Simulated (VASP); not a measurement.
```
AlAs
1.0
    5.73242     0.00000     0.00000
    0.00000     4.05343     0.00000
    0.00000     0.00000    27.35223
Al As
6 6
Direct
  0.00000   0.00000   0.68524
  0.50000   0.50000   0.61115
  0.00000   0.00000   0.53705
  0.50000   0.50000   0.46295
  0.00000   0.00000   0.38886
  0.50000   0.50000   0.31476
  0.25000   0.00000   0.61115
  0.75000   0.50000   0.68524
  0.25000   0.00000   0.46295
  0.75000   0.50000   0.53705
  0.25000   0.00000   0.31476
  0.75000   0.50000   0.38886
```

Computed with PBE GGA, VASP's PBE PAW potentials (set 64) (plane waves; VASP 6.6.1). Settings: PREC = Normal, EDIFF = 1E-5, 400 eV cut-off, 4×5×1 Γ-centred mesh, Gaussian smearing of 0.050 eV, potentials Al As.

The ions are relaxed. What does this cell relax into?

```
AlAs
1.0
    5.73242     0.00000     0.00000
    0.00000     4.05343     0.00000
    0.00000     0.00000    27.35223
Al As
6 6
Direct
  0.94015   0.00000   0.66723
  0.52133   0.50000   0.61535
  0.01709   0.00000   0.53557
  0.51709   0.50000   0.46443
  0.02133   0.00000   0.38465
  0.44015   0.50000   0.33277
  0.26974   0.00000   0.61030
  0.73737   0.50000   0.69419
  0.26431   0.00000   0.46119
  0.76431   0.50000   0.53881
  0.23737   0.00000   0.30581
  0.76974   0.50000   0.38970
```

How much energy does the relaxation gain?

The energy (σ→0) changes by -119.6 meV/atom, in 16 ionic steps.

The cell is a thin slab with vacuum, built from AlAs (zinc blende): (110) face.
